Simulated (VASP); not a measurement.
# Cu3P14Pd2Au in VASP: notebook

Cu3P14Pd2Au is run at these levels: PBE; tasks: single point.

Program: VASP 6.6.1. These are calculated values, not measurements. Logs are shortened: lines on timing, memory, paths and dates and some standing lists are left out, and cuts for length are marked.

**1. The cell of the first run**

The cell holds a disordered packing, 20 atoms: a = 6.721 Å, b = 6.474 Å, c = 6.225 Å, α = 91.35°, β = 87.61°, γ = 90.02°.

**2. Single point, PBE**

Contents of INCAR:

```
SYSTEM = Cu3P14Pd2Au
ALGO     = Normal         ! electronic algorithm
EDIFF    = 1E-6           ! SCF threshold, eV
ENCUT    = 520            ! plane-wave cutoff, eV
GGA      = PE             ! functional
ISIF     = 2              ! what is computed and relaxed
ISMEAR   = -1             ! smearing method
ISYM     = 0            
LASPH    = .True.         ! aspherical terms in the spheres
LCHARG   = .True.         ! write CHGCAR
LELF     = .True.         ! ELF
LREAL    = Auto         
LVHAR    = .True.       
LWAVE    = .False.        ! write WAVECAR
NBANDS   = 83             ! bands
NELM     = 80             ! most SCF steps
PREC     = Accurate       ! precision mode
SIGMA    = 0.1318         ! smearing width, eV
```

Contents of KPOINTS:

```
Automatic mesh
0
Gamma
  1 1 1
  0.25 0.25 0.25
```

Contents of POSCAR:

```
Cu3P14Pd2Au
1.0
    6.7193520000     -0.0002850000      0.1347800000
   -0.0002850000      6.4739890000     -0.0745910000
    0.1347800000     -0.0745910000      6.2227980000
P Cu Pd Au
14 3 2 1
Direct
    0.3699707609      0.0600892346     -0.0099395068
    0.8105775252      0.4924203898      0.8115345365
    0.9327213580      0.7011569466      0.4640577781
    0.2245706030      1.0387182274      0.6966842577
    0.0096955459      0.2894166041      0.2457018705
    0.5534725425      0.3097560996      0.6666600761
    0.2731854689      0.0943835424      0.3089669993
    0.9295402525      0.1902120298     -0.1409329581
    0.4184635564      0.4488282221      0.4074045193
    0.9387889785      0.0266432075      0.4937898297
    0.7079548041      0.0587576963      0.2773647235
    0.5565606621      0.7736403365      0.5500852447
    1.0958183018      0.7109359716      0.8068312734
    0.1288394940      0.5811722901      1.1309446708
    0.0740796038      0.4033157604      0.5830687862
    0.8799201712      0.8367301431      0.0758799976
    0.3408201302      0.4436255730      0.8859104438
    0.6681307631      0.9703929313      0.8261150233
    0.4327303444      0.7749820092      0.1905280048
    0.6847074092      0.4987978647      0.1373724435
```

Potentials or basis: VASP PAW PBE potentials, release 64 (P, Cu, Pd, Au).

Launch:

```bash
$ cat potpaw_PBE.64/P/POTCAR potpaw_PBE.64/Cu/POTCAR potpaw_PBE.64/Pd/POTCAR potpaw_PBE.64/Au/POTCAR > POTCAR
$ mpirun -np 1 vasp_std > vasp.out
```

OUTCAR:

```text
SYSTEM = Cu3P14Pd2Au
   EDIFF = 1E-6
   ENCUT = 520
   GGA = PE
   ISIF = 2
   ISMEAR = -1
   ISYM = 0
   LASPH = .True.
   LREAL = Auto
   NELM = 80
   PREC = Accurate

 ion  position               nearest neighbor table
   1  0.370  0.060  0.990-   7 2.07   4 2.11  18 2.28  19 2.30  17 2.59   6 2.85  11 2.95
   2  0.811  0.492  0.812-   8 2.15  20 2.16  15 2.29   6 2.30  13 2.38   3 2.68  16 2.79
   3  0.933  0.701  0.464-  10 2.11  15 2.30  13 2.44  14 2.52  12 2.60  16 2.63   2 2.68  20 2.96

   4  0.225  0.039  0.697-   1 2.11  10 2.34   8 2.39  13 2.40   7 2.46  15 2.69   6 2.82  12 2.92
                            18 3.15
   5  0.010  0.289  0.246-  14 2.18   7 2.23  15 2.27  10 2.36  11 2.52   8 2.56  20 2.69
   6  0.553  0.310  0.667-   9 2.10  17 2.11   2 2.30  18 2.56   4 2.82   1 2.85   8 2.95
   7  0.273  0.094  0.309-   1 2.07   5 2.23  19 2.42   4 2.46  10 2.52   9 2.56  11 2.93
   8  0.930  0.190  0.859-   2 2.15  18 2.27   4 2.39  15 2.40  10 2.48   5 2.56  16 2.70   6 2.95
                            20 3.05
   9  0.418  0.449  0.407-   6 2.10  20 2.43  12 2.46  19 2.53  15 2.54   7 2.56  14 2.80
  10  0.939  0.027  0.494-  11 2.11   3 2.11   4 2.34   5 2.36   8 2.48   7 2.52  15 2.66  18 2.73

  11  0.708  0.059  0.277-  10 2.11  16 2.18   5 2.52  19 2.67  12 2.71  18 2.88   7 2.93   1 2.95
                            20 3.00
  12  0.557  0.774  0.550-  18 2.27  19 2.42   9 2.46   3 2.60  11 2.71   4 2.92  20 3.18
  13  0.096  0.711  0.807-  14 2.22  16 2.30   2 2.38   4 2.40  15 2.41   3 2.44  17 2.46
  14  0.129  0.581  0.131-   5 2.18  17 2.21  13 2.22  16 2.39  19 2.43   3 2.52   9 2.80  20 3.03

  15  0.074  0.403  0.583-   5 2.27   2 2.29   3 2.30   8 2.40  13 2.41   9 2.54  10 2.66  17 2.66
                             4 2.69
  16  0.880  0.837  0.076-  11 2.18  13 2.30  18 2.33  14 2.39  20 2.58   3 2.63   8 2.70   2 2.79
                            19 3.09
  17  0.341  0.444  0.886-   6 2.11  14 2.21  13 2.46   1 2.59  15 2.66  20 2.86  19 2.91
  18  0.668  0.970  0.826-  12 2.27   8 2.27   1 2.28  16 2.33   6 2.56  10 2.73  11 2.88  19 3.01
                             4 3.15
  19  0.433  0.775  0.191-   1 2.30   7 2.42  12 2.42  14 2.43  20 2.47   9 2.53  11 2.67  17 2.91
                            18 3.01  16 3.09
  20  0.685  0.499  0.137-   2 2.16   9 2.43  19 2.47  16 2.58   5 2.69  17 2.86   3 2.96  11 3.00
                            14 3.03   8 3.05  12 3.18

IMPORTANT INFORMATION: All symmetrisations will be switched off!
NOSYMM: (Re-)initialisation of all symmetry stuff for point group C_1.

----------------------------------------------------------------------------------------

                                     Primitive cell

  volume of cell :     270.5430

  direct lattice vectors                    reciprocal lattice vectors
     6.719352000 -0.000285000  0.134780000     0.148888565 -0.000030605 -0.003225154
    -0.000285000  6.473989000 -0.074591000    -0.000030605  0.154485614  0.001852440
     0.134780000 -0.074591000  6.222798000    -0.003225154  0.001852440  0.160791474

  length of vectors
     6.720703611  6.474418698  6.224704364     0.148923495  0.154496723  0.160834484

  position of ions in fractional coordinates (direct lattice)
     0.369970761  0.060089235  0.990060493
     0.810577525  0.492420390  0.811534536
     0.932721358  0.701156947  0.464057778
     0.224570603  0.038718227  0.696684258
     0.009695546  0.289416604  0.245701870
     0.553472543  0.309756100  0.666660076
[... 12 lines left out ...]
     0.432730344  0.774982009  0.190528005
     0.684707409  0.498797865  0.137372443

  ion indices of the primitive-cell ions
   primitive index   ion index
                 1           1
                 2           2
                 3           3
                 4           4
                 5           5
                 6           6
[... 12 lines left out ...]
                19          19
                20          20

----------------------------------------------------------------------------------------

 KPOINTS: Automatic mesh

Automatic generation of k-mesh.
 Grid dimensions read from file:
 generate k-points for:    1    1    1

 Generating k-lattice:

  Cartesian coordinates                     Fractional coordinates (reciprocal lattice)
     0.148888565 -0.000030605 -0.003225154     1.000000000 -0.000000000  0.000000000
    -0.000030605  0.154485614  0.001852440     0.000000000  1.000000000 -0.000000000
    -0.003225154  0.001852440  0.160791474     0.000000000  0.000000000  1.000000000

  Length of vectors
     0.148923495  0.154496723  0.160834484

  Shift w.r.t. Gamma in fractional coordinates (k-lattice)
     0.250000000  0.250000000  0.250000000

 Subroutine IBZKPT returns following result:
 ===========================================

 Found      1 irreducible k-points:

 Following reciprocal coordinates:
            Coordinates               Weight
  0.250000  0.250000  0.250000      2.000000
   k-points           NKPTS =      1   k-points in BZ     NKDIM =      1   number of bands    NBANDS=     83
   number of dos      NEDOS =    301   number of ions     NIONS =     20
   total plane-waves  NPLWV = 115200
   dimension x,y,z NGX =    50 NGY =   48 NGZ =   48
   dimension x,y,z NGXF=   100 NGYF=   96 NGZF=   96
   ions per type =              14   3   2   1
   NGX,Y,Z   is equivalent  to a cutoff of  12.37, 12.33, 12.82 a.u.
   NGXF,Y,Z  is equivalent  to a cutoff of  24.74, 24.65, 25.64 a.u.
 SYSTEM =  Cu3P14Pd2Au
   PREC   = accura    normal or accurate (medium, high low for compatibility)
   ISTART =      0    job   : 0-new  1-cont  2-samecut
   ICHARG =      2    charge: 1-file 2-atom 10-const
   ISPIN  =      1    spin polarized calculation?
   LNONCOLLINEAR =      F non collinear calculations
   LSORBIT =      F    spin-orbit coupling
   LASPH  =      T    aspherical Exc in radial PAW
   ENCUT  =  520.0 eV  38.22 Ry    6.18 a.u.  12.50 12.04 11.57*2*pi/ulx,y,z
   NELM   =     80;   NELMIN=  2; NELMDL= -5     # of ELM steps
   EDIFF  = 0.1E-05   stopping-criterion for ELM
   LREAL  =      T    real-space projection
   EDIFFG = 0.1E-04   stopping-criterion for IOM
   NSW    =      0    number of steps for IOM
   IBRION =     -1    ionic relax: 0-MD 1-quasi-New 2-CG
   NFREE  =      0    steps in history (QN), initial steepest desc. (CG)
   ISIF   =      2    stress and relaxation
   ISYM   =      0    0-nonsym 1-usesym 2-fastsym
   POTIM  = 0.5000    time-step for ionic-motion
   TEBEG  =    0.0;   TEEND  =   0.0 temperature during run
   PSTRESS=    0.0 pullay stress
   NELECT =     134.0000    total number of electrons
   NUPDOWN=      -1.0000    fix difference up-down
   EMIN   =  10.00;   EMAX   =-10.00  energy-range for DOS
   EFERMI =   0.00;   METHOD = LEGACY
   ISMEAR =    -1;   SIGMA  =   0.13  broadening in eV -4-tet -1-fermi 0-gaus
   EFERMI_NEDOS =   21; number of points for ismear=-14 and -15
   IALGO  =     38    algorithm
   IMIX   =      4    mixing-type and parameters
     AMIX     =   0.40;   BMIX     =  1.00
     AMIX_MAG =   1.60;   BMIX_MAG =  1.00
  volume/ion in A,a.u.               =      13.53        91.29
  Fermi-wavevector in a.u.,A,eV,Ry     =   1.295282  2.447728 22.827248  1.677755
  Thomas-Fermi vector in A             =   2.426812
   LORBIT       =      0    0 simple, 1 ext, 2 COOP (PROOUT), +10 PAW based schemes
   GGA     = PE    functional components
   LHFCALC =     F    Hartree Fock is set to
   AEXX    =    0.0000 exact exchange contribution
   IVDW    =     0    specifies the selected vdW correction
   LEPSILON=     F    determine dielectric tensor
   LRPA    =     F    only Hartree local field effects (RPA)
 non-spin polarized calculation
  energy-cutoff  :      520.00
  volume of cell :      270.54
 maximum number of plane-waves:      7279
 NGX is ok and might be reduce to    50
   NGX = 25   NGY = 25   NGZ = 23

 number of electron     133.9999995 magnetization

 Free energy of the ion-electron system (eV)
  ---------------------------------------------------
  ext. energy  EPLUGINS =         0.00000000
  ---------------------------------------------------
  free energy    TOTEN  =       -91.09186245 eV

  energy without entropy =      -90.66877219  energy(sigma->0) =      -90.88031732

 E-fermi :  10.4766     XC(G=0): -11.9444

 val. band max:       10.3651988648   @ k =   0.2500   0.2500   0.2500
 cond. band min:      10.5580509726   @ k =   0.2500   0.2500   0.2500
 fundamental gap:      0.1928521079
 Fermi energy:        10.4766386704

 k-point     1 :       0.2500    0.2500    0.2500
  band No.  band energies     occupation
      1      -5.9723      2.00000
      2      -4.6494      2.00000
      3      -4.4201      2.00000
      4      -3.9619      2.00000
      5      -2.8801      2.00000
      6      -2.6275      2.00000
[... 71 lines left out ...]
     78      13.1324      0.00000
     79      13.5115      0.00000
 [bands above 79 left out]

------------------------ aborting loop because EDIFF is reached ----------------------------------------

  FORCE on cell =-STRESS in cart. coord.  units (eV):
  Direction    XX          YY          ZZ          XY          YZ          ZX
  --------------------------------------------------------------------------------------
  -------------------------------------------------------------------------------------
  Total       36.3322222     45.7706946     59.1575904     -5.5670769     -0.5189571      2.1084852
  in kB      215.1623165    271.0577020    350.3359664    -32.9686731     -3.0733056     12.4866175
  external PRESSURE =     278.8519950 kB  Pullay stress =       0.0000000 kB

 VOLUME and BASIS-vectors are now :
 -----------------------------------------------------------------------------
  energy-cutoff  :      520.00
  volume of cell :      270.54
      direct lattice vectors                 reciprocal lattice vectors
     6.719352000 -0.000285000  0.134780000     0.148888565 -0.000030605 -0.003225154
    -0.000285000  6.473989000 -0.074591000    -0.000030605  0.154485614  0.001852440
     0.134780000 -0.074591000  6.222798000    -0.003225154  0.001852440  0.160791474

 POSITION                                       TOTAL-FORCE (eV/Angst)
 -----------------------------------------------------------------------------------
      2.61939      0.31506      6.20633         0.230860      0.774065     -0.908679
      5.55579      3.12716      5.12254        -0.287281      0.450472     -2.824709
      6.32963      4.50440      2.96115        -0.640087     -0.522599     -0.552753
      1.60286      0.19863      4.36271         0.308733      0.269777      0.306992
      0.09818      1.85535      1.50867        -1.519335      0.628629     -2.081539
      3.80874      1.95547      4.19998         1.025837     -0.735620      0.579754
[... 12 lines left out ...]
      2.93313      5.00289      1.18613        -1.301103      0.578989      0.291124
      4.61916      3.21877      0.90992        -0.080891     -2.093437      2.332742
 -----------------------------------------------------------------------------------
    total drift:                                0.007990      0.003161      0.002474

  FREE ENERGIE OF THE ION-ELECTRON SYSTEM (eV)
  ---------------------------------------------------
  free  energy   TOTEN  =       -91.0918624492 eV

  energy  without entropy=      -90.6687721891  energy(sigma->0) =      -90.88031732
```

Wall time 86 s (1 thread of Intel Xeon Platinum 8175M at 2.50GHz (Skylake/Cascade Lake), shared host); peak memory 0.34 GiB.

What came out:

```yaml
Free_energy: -91.0919 eV
Pressure: 27.9 GPa
Largest_force: 3.135 eV/Å
```

Forces on the atoms (eV/Å):
```
P    0.231  0.774 -0.909
P   -0.287  0.450 -2.825
P   -0.640 -0.523 -0.553
P    0.309  0.270  0.307
P   -1.519  0.629 -2.082
P    1.026 -0.736  0.580
P   -0.154 -0.011  0.568
P    2.058 -0.446  1.031
P   -0.100  0.998 -0.135
P    0.289 -0.802  1.130
P   -1.056  0.563 -0.296
P   -0.333 -0.762 -0.576
P    0.166 -0.234 -0.928
P    0.102  1.018  0.920
Cu   0.952  0.100  0.117
Cu   1.406 -0.845  0.845
Cu  -0.785  0.498  0.756
Pd  -0.282  0.573 -0.574
Pd  -1.301  0.579  0.291
Au  -0.081 -2.093  2.333
```

Caveat: the k points lie up to 1.01 Å⁻¹ apart; the atoms stand as in a frame of molecular dynamics; spin-orbit coupling is left out, which moves the levels of the heavy elements.

**3. Single point, PBE**

Contents of INCAR:

```
SYSTEM = Cu3P14Pd2Au
  PREC = Accurate
  ENCUT = 520
  EDIFF = 1E-6
  ISMEAR = -1
  SIGMA = 0.0948
  LREAL = Auto
  LASPH = .True.
  NELM = 80
  ALGO = Normal
  ISIF = 2
  LWAVE = .False.
  LCHARG = .True.
  GGA = PE
  LELF = .True.
  LVHAR = .True.
  NBANDS = 83
  ISYM = 0
```

KPOINTS is that of step 2.

Contents of POSCAR:

```
Cu3P14Pd2Au
1.0
    6.7193520000     -0.0002850000      0.1347800000
   -0.0002850000      6.4739890000     -0.0745910000
    0.1347800000     -0.0745910000      6.2227980000
P Cu Pd Au
14 3 2 1
Direct
    0.4423683061      0.1492304450      1.0082072161
    0.8143147116      0.5004346761      0.8072891947
    0.9445388767      0.6683332278      0.4267642456
    0.3283447458      0.0732081640      0.6568254932
   -0.0664611407      0.2821368223      0.2725345576
    0.5773430035      0.3817159340      0.5992574857
    0.2143632894      0.0672659438      0.2862796687
    0.9936198091      0.1936088242      0.8631097133
    0.3409701775      0.5608505417      0.3558480353
    0.9840306525     -0.0394217274      0.5562430024
    0.6511910885      0.0487673960      0.3280958299
    0.5992480065      0.7621422903      0.5143116182
    0.1008939491      0.7188978010      0.8482484598
    0.1067676482      0.5425453387      0.1204719896
    0.0943131152      0.3906151937      0.5862984555
    0.8845180161      0.8505744903      0.1206151740
    0.3440842526      0.4403961081      0.8760372602
    0.7077701810      0.9989921483      0.8114982293
    0.3825831031      0.8211262106      0.1198136392
    0.6529335161      0.4944492244      0.1441964021
```

Potentials or basis: VASP PAW PBE potentials, release 64 (P, Cu, Pd, Au).

Launch:

```bash
$ cat potpaw_PBE.64/P/POTCAR potpaw_PBE.64/Cu/POTCAR potpaw_PBE.64/Pd/POTCAR potpaw_PBE.64/Au/POTCAR > POTCAR
$ mpirun -np 1 vasp_std > vasp.out
```

Run time: 81 s. Hardware: 1 thread of Intel Xeon Platinum 8175M at 2.50GHz (Skylake/Cascade Lake), shared host; peak memory 0.34 GiB.

It converged, with:

- Free energy: -91.7559 eV
- Pressure: 22.6 GPa
- Largest force: 2.911 eV/Å

Forces in eV/Å, atoms in the order of the input:
```
P   -0.084 -0.104  0.255
P    0.953  0.131  0.584
P   -0.601 -1.220 -0.922
P    0.515  0.459  0.531
P   -0.084 -0.434 -0.668
P   -0.988 -0.385 -0.275
P   -0.649  1.259  0.485
P   -0.167  0.532  0.541
P    0.722 -0.973  1.672
P    0.244  1.607  0.563
P    0.467 -0.077 -0.744
P   -0.252  0.193  1.726
P    0.379  0.198 -1.470
P   -0.522 -0.743  1.112
Cu   0.471  0.422 -0.084
Cu   0.121  0.333 -0.025
Cu  -0.090  0.769 -0.636
Pd  -0.232 -0.675 -0.027
Pd   0.538 -1.638 -2.346
Au  -0.743  0.345 -0.272
```

Stress tensor (GPa, compression positive):
```
17.68  1.03  0.87
 1.03 24.48  0.67
 0.87  0.67 25.59
```

Levels at points of the mesh, in eV from the Fermi level:
```csv
k point,band 63,band 64,band 65,band 66,band 67,band 68,band 69,band 70,band 71,band 72
"(0.25, 0.25, 0.25)",-1.14,-0.90,-0.81,-0.51,-0.16,0.17,0.38,0.88,1.20,1.33
```

Caveat: the k points lie up to 1.01 Å⁻¹ apart; the atoms stand as in a frame of molecular dynamics; spin-orbit coupling is left out, which moves the levels of the heavy elements.

**4. Single point, PBE**

Contents of INCAR:

```
SYSTEM = Cu3P14Pd2Au
PREC = Accurate ; ENCUT = 520
EDIFF = 1E-7 ; ISMEAR = -1
SIGMA = 0.0948 ; LREAL = Auto
LASPH = .TRUE. ; NELM = 100
ALGO = Normal ; ISIF = 2
LWAVE = .FALSE. ; LCHARG = .FALSE.
GGA = PE ; ISYM = 0
NBANDS = 83
```

KPOINTS is that of step 3.

Contents of POSCAR:

```
Cu3P14Pd2Au
1.0
    6.7193520000     -0.0002850000      0.1347800000
   -0.0002850000      6.4739890000     -0.0745910000
    0.1347800000     -0.0745910000      6.2227980000
P Cu Pd Au
14 3 2 1
Direct
    0.4616691180      0.1813924763      1.0147379816
    0.8484243660      0.5762197329      0.7952757216
    0.8970450775      0.6759559842      0.4430554386
    0.3312701370      0.0890061310      0.6357375681
   -0.0624715730      0.2889945681      0.2220570734
    0.5885782954      0.3338939820      0.5842959876
    0.2029619146      0.0674549532      0.2705792998
    0.9681506952      0.2510968532      0.8520644917
    0.4044893206      0.5756244497      0.4017653044
    1.0077820850     -0.0013826099      0.6083546341
    0.6355045607      0.0657387343      0.2556973910
    0.5577543265      0.8320741677      0.5133735847
    0.1529786416      0.7277427757      0.8044150879
    0.1088499946      0.5557627457      0.2099566942
    0.0959117303      0.4367974397      0.5636133737
    0.9260000041      0.8667654373      0.1159522807
    0.3145931668      0.4366435556      0.8740185384
    0.6799768465      0.9756918973      0.8249093985
    0.3565693440      0.8178038358      0.0600396140
    0.6626792239      0.5722903852      0.1094608577
```

Launch:

```bash
$ cat potpaw_PBE.64/P/POTCAR potpaw_PBE.64/Cu/POTCAR potpaw_PBE.64/Pd/POTCAR potpaw_PBE.64/Au/POTCAR > POTCAR
$ mpirun -np 1 vasp_std > vasp.out
```

Run time: 1.8 min. Hardware: 1 thread of Intel Xeon Platinum 8175M at 2.50GHz (Skylake/Cascade Lake), shared host; peak memory 0.34 GiB.

The run converged. Its results:

```
Free energy   : -92.7341 eV
Pressure      : 23.1 GPa
Largest force : 2.670 eV/Å
```

Forces on the atoms (eV/Å):
```
P   -2.036  0.152  0.682
P   -0.386 -0.043  0.352
P   -1.080  1.588 -0.526
P    1.945 -0.049 -0.569
P   -0.407 -1.749 -0.094
P   -0.929  0.614  0.336
P   -0.465  1.269 -0.002
P    0.114 -0.223  0.646
P   -0.337 -2.480 -0.798
P   -1.465 -1.203 -0.054
P    1.948 -0.951  1.253
P   -0.248  2.482  0.951
P   -1.402 -0.055 -0.983
P    1.645  1.428 -1.319
Cu   0.972 -0.923 -0.116
Cu   0.364  0.285  0.062
Cu   0.217  0.315 -0.340
Pd   1.946  0.379  0.039
Pd  -0.047 -0.006 -0.189
Au  -0.348 -0.830  0.669
```

Stress tensor (GPa, compression positive):
```
22.00 -2.21  1.72
-2.21 20.12  4.61
 1.72  4.61 27.18
```

Levels at points of the mesh, in eV from the Fermi level:
```tsv
k point	band 65	band 66	band 67	band 68	band 69	band 70
(0.25, 0.25, 0.25)	-0.98	-0.64	-0.25	0.26	0.54	0.71
```

Caveat: the k points lie up to 1.01 Å⁻¹ apart; the atoms stand as in a frame of molecular dynamics; spin-orbit coupling is left out, which moves the levels of the heavy elements.

**5. Overview**

| cell | smearing | pressure (GPa) | largest force (eV/Å) |
| --- | --- | --- | --- |
| as given, atomic positions A | fermi-dirac 0.1318 eV | 27.9 | 3.14 |
| as given, atomic positions B | fermi-dirac 0.0948 eV | 22.6 | 2.91 |
| as given, atomic positions C | fermi-dirac 0.0948 eV | 23.1 | 2.67 |

Alike in all rows: task single point; level PBE; potentials or basis VASP PAW PBE potentials, release 64 (P, Cu, Pd, Au); no spin polarisation; k mesh 1 × 1 × 1, shifted; cutoff (eV) 520.

Caveats: all runs use coarse meshes; the atoms stand as in a frame of molecular dynamics; spin-orbit coupling is left out, which moves the levels of the heavy elements.

Absolute energies hang on the potentials; compare differences alone.
